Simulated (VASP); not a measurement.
Output of a VASP run:

### OUTCAR
```
 ion  position               nearest neighbor table
   1  0.622  0.250  0.370-   8 2.61   6 2.63   6 2.63   2 3.58   2 3.58
   2  0.378  0.750  0.630-   7 2.61   5 2.63   5 2.63   1 3.58   1 3.58
   3  0.878  0.750  0.870-   6 2.61   8 2.63   8 2.63   4 3.58   4 3.58
   4  0.122  0.250  0.130-   5 2.61   7 2.63   7 2.63   3 3.58   3 3.58
   5  0.347  0.250  0.011-   4 2.61   2 2.63   2 2.63
   6  0.653  0.750  0.989-   3 2.61   1 2.63   1 2.63
   7  0.153  0.750  0.511-   2 2.61   4 2.63   4 2.63
   8  0.847  0.250  0.489-   1 2.61   3 2.63   3 2.63
  LATTYP: Found a simple orthorhombic cell.
 ALAT       =     3.9287660000
 B/A-ratio  =     1.1455574091
 C/A-ratio  =     2.8790559173
 Subroutine PRICEL returns:
 Original cell was already a primitive cell.
 Subroutine GETGRP returns: Found  8 space group operations
The static configuration has the point symmetry S_2 .
 The point group associated with its full space group is D_2h.
The dynamic configuration has the point symmetry S_2 .
 Subroutine INISYM returns: Found  8 space group operations
 Subroutine IBZKPT returns following result:
 Found     18 irreducible k-points:

 Following reciprocal coordinates:
            Coordinates               Weight
  0.000000  0.000000  0.000000      1.000000
  0.500000  0.000000  0.000000      1.000000
  0.000000  0.200000  0.000000      2.000000
  0.500000  0.200000  0.000000      2.000000
  0.000000  0.400000  0.000000      2.000000
  0.500000  0.400000  0.000000      2.000000
  0.000000  0.000000  0.250000      2.000000
  0.500000  0.000000  0.250000      2.000000
  0.000000  0.200000  0.250000      4.000000
  0.500000  0.200000  0.250000      4.000000
  0.000000  0.400000  0.250000      4.000000
  0.500000  0.400000  0.250000      4.000000
  0.000000  0.000000  0.500000      1.000000
  0.500000  0.000000  0.500000      1.000000
  0.000000  0.200000  0.500000      2.000000
  0.500000  0.200000  0.500000      2.000000
  0.000000  0.400000  0.500000      2.000000
  0.500000  0.400000  0.500000      2.000000
   k-points           NKPTS =     18   k-points in BZ     NKDIM =     18   number of bands    NBANDS=     48
   number of dos      NEDOS =    301   number of ions     NIONS =      8
   total plane-waves  NPLWV =  43008
   dimension x,y,z NGX =    64 NGY =   24 NGZ =   28
   dimension x,y,z NGXF=   128 NGYF=   48 NGZF=   56
   ions per type =               4   4
   PREC   = accura    normal or accurate (medium, high low for compatibility)
   ISTART =      0    job   : 0-new  1-cont  2-samecut
   ICHARG =      2    charge: 1-file 2-atom 10-const
   ISPIN  =      1    spin polarized calculation?
   LNONCOLLINEAR =      F non collinear calculations
   LSORBIT =      F    spin-orbit coupling
   INIWAV =      1    electr: 0-lowe 1-rand  2-diag
   ENCUT  =  300.0 eV  22.05 Ry    4.70 a.u.  15.97  5.55  6.36*2*pi/ulx,y,z
   NELM   =    100;   NELMIN=  2; NELMDL= -5     # of ELM steps
   EDIFF  = 0.1E-05   stopping-criterion for ELM
   LREAL  =      F    real-space projection
   NLSPLINE    = F    spline interpolate recip. space projectors
   LMAXMIX     =    4 max onsite mixed and CHGCAR
   VOSKOWN=      0    Vosko Wilk Nusair interpolation
   EDIFFG = 0.1E-04   stopping-criterion for IOM
   NSW    =      0    number of steps for IOM
   NBLOCK =      1;   KBLOCK =      1    inner block; outer block
   IBRION =     -1    ionic relax: 0-MD 1-quasi-New 2-CG
   NFREE  =      0    steps in history (QN), initial steepest desc. (CG)
   ISIF   =      2    stress and relaxation
   ISYM   =      2    0-nonsym 1-usesym 2-fastsym
   TEIN   =    0.0    initial temperature
   TEBEG  =    0.0;   TEEND  =   0.0 temperature during run
   SMASS  =  -3.00    Nose mass-parameter (am)
   PSTRESS=    0.0 pullay stress
   NELECT =      80.0000    total number of electrons
   EFERMI =   0.00;   METHOD = LEGACY
   ISMEAR =     0;   SIGMA  =   0.01  broadening in eV -4-tet -1-fermi 0-gaus
   IALGO  =     38    algorithm
   LDIAG  =      T    sub-space diagonalisation (order eigenvalues)
   IMIX   =      4    mixing-type and parameters
...
```

### OSZICAR
```
       N       E                     dE             d eps       ncg     rms          rms(c)
DAV:   1     0.734590497087E+03    0.73459E+03   -0.28059E+04  1800   0.160E+03
DAV:   2     0.808923009387E+02   -0.65370E+03   -0.63620E+03  1776   0.476E+02
DAV:   3    -0.303180596495E+02   -0.11121E+03   -0.10718E+03  2136   0.179E+02
DAV:   4    -0.364519241980E+02   -0.61339E+01   -0.60766E+01  2016   0.444E+01
DAV:   5    -0.366833352620E+02   -0.23141E+00   -0.23121E+00  2152   0.840E+00    0.121E+01
DAV:   6    -0.353668918427E+02    0.13164E+01   -0.30368E+00  2408   0.792E+00    0.817E+00
DAV:   7    -0.353769097368E+02   -0.10018E-01   -0.10250E+00  2136   0.343E+00    0.281E+00
DAV:   8    -0.353668259525E+02    0.10084E-01   -0.11389E-01  2304   0.202E+00    0.492E-01
DAV:   9    -0.353672748835E+02   -0.44893E-03   -0.14503E-02  2040   0.722E-01    0.155E-01
DAV:  10    -0.353674950221E+02   -0.22014E-03   -0.13308E-03  2200   0.161E-01    0.996E-02
DAV:  11    -0.353676160091E+02   -0.12099E-03   -0.36830E-04  2352   0.981E-02    0.327E-02
DAV:  12    -0.353676062853E+02    0.97238E-05   -0.88071E-05  2304   0.462E-02    0.115E-02
DAV:  13    -0.353676104461E+02   -0.41608E-05   -0.12539E-05  1632   0.204E-02    0.439E-03
DAV:  14    -0.353676105003E+02   -0.54180E-07   -0.14116E-06  1336   0.906E-03
   1 F= -.35367611E+02 E0= -.35367611E+02  d E =-.120811E-12
```

File OUTCAR:
```
------------------------ aborting loop because EDIFF is reached ----------------------------------------
  FORCE on cell =-STRESS in cart. coord.  units (eV):
  Direction    XX          YY          ZZ          XY          YZ          ZX
  --------------------------------------------------------------------------------------
  Total        2.7396872      3.1102843      2.0463222      0.0000000      0.0000000      0.0000000
  in kB       21.9470481     24.9158225     16.3926496      0.0000000      0.0000000      0.0000000
  external PRESSURE =      21.0851734 kB  Pullay stress =       0.0000000 kB
  volume of cell :      200.00
      direct lattice vectors                 reciprocal lattice vectors
    11.311137000  0.000000000  0.000000000     0.088408442  0.000000000  0.000000000
     0.000000000  3.928766000  0.000000000     0.000000000  0.254532848  0.000000000
     0.000000000  0.000000000  4.500627000     0.000000000  0.000000000  0.222191264
  FREE ENERGIE OF THE ION-ELECTRON SYSTEM (eV)
  ---------------------------------------------------
  free  energy   TOTEN  =       -35.3676105003 eV

  energy  without entropy=      -35.3676105003  energy(sigma->0) =      -35.36761050
```
(Selected blocks of OUTCAR.)

### POSCAR
```
SnS
1
   11.3111370000     0.0000000000     0.0000000000
    0.0000000000     3.9287660000     0.0000000000
    0.0000000000     0.0000000000     4.5006270000
Sn S
4 4
Direct
  0.6216300000   0.2500000000   0.3695400000
  0.3783700000   0.7500000000   0.6304600000
  0.8783700000   0.7500000000   0.8695400000
  0.1216300000   0.2500000000   0.1304600000
  0.3475000000   0.2500000000   0.0106000000
  0.6525000000   0.7500000000   0.9894000000
  0.1525000000   0.7500000000   0.5106000000
  0.8475000000   0.2500000000   0.4894000000
```

Task: Reconstruct the remaining input files.

Result: One answer among several that fit: the input of the run itself, PBE GGA, plane waves, VASP's PBE PAW potentials (set 64).

### INCAR
```
PREC = Accurate
GGA = PE
ALGO = Normal   ! blocked Davidson
ISMEAR = 0   ! Gaussian
NELM = 100
ENCUT = 300   ! plane-wave cut-off (eV)
LASPH = .TRUE.   ! aspherical one-centre terms
EDIFF = 1E-6   ! SCF stop (eV)
ISIF = 2   ! forces and stress, cell fixed
LCHARG = .FALSE.
LREAL = .FALSE.   ! projection in real space or not
LMAXMIX = 4   ! l cut-off of mixed one-centre charges
SYSTEM = SnS
LWAVE = .FALSE.
SIGMA = 0.01   ! width (eV)
```

KPOINTS:
```
Regular mesh
0
G
2 5 4
```

POTCAR, in this order: Sn_d S (PBE.64 set). Program: vasp_std.

At this cut-off the stress carries a Pulay error, which pulls relaxed volumes low.

The structure comes from a computed database's SnS entry; how it stands against other phases isn't given here. The cell was not relaxed at this level. The run is one of a series of settings (KPOINTS 2×5×4 Γ-centred mesh against the base run), some of them coarse on purpose.
